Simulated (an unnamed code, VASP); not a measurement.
# Hf11In5Ga5As10O22 (amorphous HfO2 against InGaAs(110), 9.0 A): VASP beside the unnamed code, part 2 of 2

Wanted: the spread between two codes on one cell, functional and k mesh. Of the first pair: The structure shown is the start of the unnamed-code relaxation below; VASP solves that cell, so the two are compared at the walk's first step.

VASP 6.6.1 and the unnamed code.

So far. Step 3 (VASP: single point, PBE, start cell, pair 1): The run ends at a pressure of 0.08 GPa, with forces up to 1.5 eV/Å.

### Step 6. VASP: single point, PBE, cell relaxed in part, pair 2

Level of this step: PBE; plane waves and PAW (In_d, As, Ga_d, Hf_pv, O) (VASP).

The same cell, functional, mesh and smearing now go to VASP, with its own data sets.

Input file INCAR:

```
SYSTEM = Hf11In5Ga5As10O22
PREC = Accurate
ENCUT = 600
EDIFF = 1E-06
NELM = 120
ISMEAR = -1
SIGMA = 0.025
LREAL = Auto
ALGO = Normal
GGA = PE
NBANDS = 496
LASPH = .TRUE.
LORBIT = 11
LWAVE = .FALSE.
LCHARG = .FALSE.
ISIF = 2
GGA_COMPAT = .FALSE.
EFERMI = MIDGAP
NCORE = 2
```

Input file POSCAR:

```
Hf11In5Ga5As10O22
1.0
   11.9000000000      0.0000000000      0.0000000000
    0.0000000000      8.4145700000      0.0000000000
    0.0000000000      0.0000000000     19.7702680000
In As Ga Hf O
10 20 10 22 44
Direct
    0.0060900000      0.9173200000      0.3737000000
    0.2795500000      0.1730500000      0.0495700000
    0.0270800000      0.9052200000      0.1372800000
    0.2591400000      0.1495400000      0.2549500000
    0.2594900000      0.6549300000      0.2590800000
    0.2516500000      0.7012900000      0.4668700000
    0.2562900000      0.2002000000      0.4496500000
    0.5208400000      0.4114100000      0.3654500000
    0.7348200000      0.6262400000      0.4681700000
    0.7496400000      0.1463400000      0.4786400000
    0.1786200000      0.8949400000      0.0318900000
    0.3999800000      0.6517900000      0.1543300000
    0.4108100000      0.1569700000      0.1563300000
    0.1255800000      0.9023100000      0.2602100000
    0.1228700000      0.4032500000      0.2516000000
    0.4052900000      0.1463500000      0.3574300000
    0.3958100000      0.6731100000      0.3665600000
    0.1286700000      0.4176500000      0.0392100000
    0.1325300000      0.9598000000      0.4852600000
    0.1168400000      0.4442600000      0.4587900000
    0.6356100000      0.9058500000      0.0414000000
    0.8861800000      0.6507800000      0.1483800000
    0.8861600000      0.1565200000      0.1617200000
    0.6446700000      0.9087300000      0.2561000000
    0.6574600000      0.4131400000      0.2602900000
    0.8765900000      0.1716000000      0.3686700000
    0.8820600000      0.6508000000      0.3655900000
    0.6136400000      0.4009200000      0.0584100000
    0.6171300000      0.8930600000      0.4789700000
    0.6009800000      0.3844500000      0.4872400000
[... 70 atom lines left out ...]
    0.3792700000      0.2968100000      0.5923300000
    0.4438100000      0.8456200000      0.7194300000
    0.9448100000      0.9998000000      0.8175200000
    0.2013700000      0.9332800000      0.6640800000
    0.1874400000      0.2630000000      0.8783000000
    0.6073300000      0.9705800000      0.7995100000
```

Input file KPOINTS:

```
Automatic mesh
0
Gamma
1 1 1
0 0 0
```

PAW data sets: In_d, As, Ga_d, Hf_pv and O (PBE family, release 64).

Command:

```sh
$ mpirun -np 8 vasp_gam
```

The log of the run:

```text
[... set-up lines as in an earlier step ...]
 entering main loop
       N       E                     dE             d eps       ncg     rms          rms(c)
DAV:   1     0.181937469586E+05    0.18194E+05   -0.40651E+05   992   0.245E+03
DAV:   2     0.397539431065E+04   -0.14218E+05   -0.13666E+05  1016   0.760E+02
DAV:   3    -0.110690322101E+03   -0.40861E+04   -0.38401E+04  1232   0.321E+02
DAV:   4    -0.867281506837E+03   -0.75659E+03   -0.73027E+03  1432   0.136E+02
[...]
DAV:  19    -0.798338575988E+03   -0.17602E-05   -0.23980E-05  1328   0.105E-02    0.129E-02
DAV:  20    -0.798338577777E+03   -0.17884E-05   -0.69167E-06  1144   0.540E-03    0.929E-03
DAV:  21    -0.798338578543E+03   -0.76617E-06   -0.28272E-06   880   0.366E-03
   1 F= -.79833858E+03 E0= -.79833846E+03  d E =-.239715E-03
```

OUTCAR, selected parts (step 6):

```text
  FREE ENERGIE OF THE ION-ELECTRON SYSTEM (eV)
  ---------------------------------------------------
  free  energy   TOTEN  =      -798.3385785427 eV

  energy  without entropy=     -798.3383388276  energy(sigma->0) =     -798.33845869
```

The run ends at a pressure of -1.09 GPa, with forces up to 0.22 eV/Å.

### Step 7. Differences

What differs besides the data sets and the points named for the pairs above, as far as they apply: the data sets hold 1396 valence electrons in the unnamed code (on its default PAW (the set named soft_2) files) and 844 in VASP; the cutoff is 420 eV in the unnamed code and 600 eV in VASP (PREC = Accurate, projectors in real space). Total energies have different zeros and are not compared.

The two programs side by side:

| quantity | unnamed code | VASP | difference |
| --- | --- | --- | --- |
| pressure (GPa) | -0.09 | -1.09 | +1.00 |
| gap on the k mesh (eV) | 0.417 | 0.413 | +0.004 |

Forces on 8 of the 106 atoms, those with the largest forces and the largest differences (eV/Å; atoms numbered as in POSCAR):

| atom | unnamed code x, y, z | VASP x, y, z |
| --- | --- | --- |
| Hf46 | -0.037, 0.002, 0.001 | -0.127, 0.016, 0.140 |
| Hf53 | 0.019, -0.002, -0.016 | 0.066, 0.034, -0.211 |
| Hf54 | 0.016, 0.002, 0.013 | -0.081, -0.052, -0.127 |
| Hf57 | 0.001, -0.003, -0.002 | 0.071, 0.027, 0.156 |
| Hf60 | -0.004, -0.008, 0.025 | 0.003, -0.010, -0.186 |
| O92 | -0.002, 0.001, 0.002 | 0.056, 0.034, 0.166 |
| O95 | -0.004, -0.003, 0.006 | -0.046, -0.055, 0.156 |
| O97 | 0.005, 0.002, -0.005 | 0.039, 0.040, -0.171 |

The forces differ by 50 meV/Å r.m.s., where the r.m.s. force is 0.010 eV/Å in the unnamed code and 0.051 eV/Å in VASP: the atoms lie near their places of rest in the unnamed code, so a percentage would say little (all taken over all components). A gap on the mesh is an upper bound, since the band edges may lie between its points; neither run holds spin-orbit coupling, which can move the band edges of a compound of Hf.

### Step 8. What came out

| Quantity | Value |
| --- | --- |
| r.m.s. force difference (single point, PBE, start cell, pair 1) | 15 % of the r.m.s. force |
| r.m.s. force difference (single point, PBE, cell relaxed in part, pair 2) | 50 meV/Å |
| difference in pressure (single point, PBE, cell relaxed in part, pair 2) | 1.0 GPa |

The r.m.s. force difference is 15 % of the r.m.s. force (single point, PBE, start cell, pair 1), beyond the 3 % picked in this series as the mark of a large difference. The data sets hold unlike numbers of valence electrons (1396 in the unnamed code and 844 in VASP), so part of the differences may come from the potentials. What causes the difference of the single point, PBE, start cell, pair 1 pair stays open here. By the marks of this series, far apart in the single point, PBE, cell relaxed in part, pair 2 pair: the r.m.s. force difference, 50 meV/Å and the difference in pressure, 1.0 GPa. What causes the difference of the single point, PBE, cell relaxed in part, pair 2 pair stays open here. Such differences can come from data sets, numerical settings and the points named under the comparisons, not from the functional's error against experiment.

[Lines on the potential files, build, host, timing and source positions are cut from VASP's logs without a mark.]

[Logs are printed without paths, hosts, clocks, repeated set-up lines and the standing remarks that a program may print on its own settings, such as how far it seeks lower states.]

[Hosts, paths, dates, database ids (printed as entryN), source tags and the programs' standing remarks are cut or masked in the printed files.]

[VASP runs that did not converge can be left out without a line of their own.]
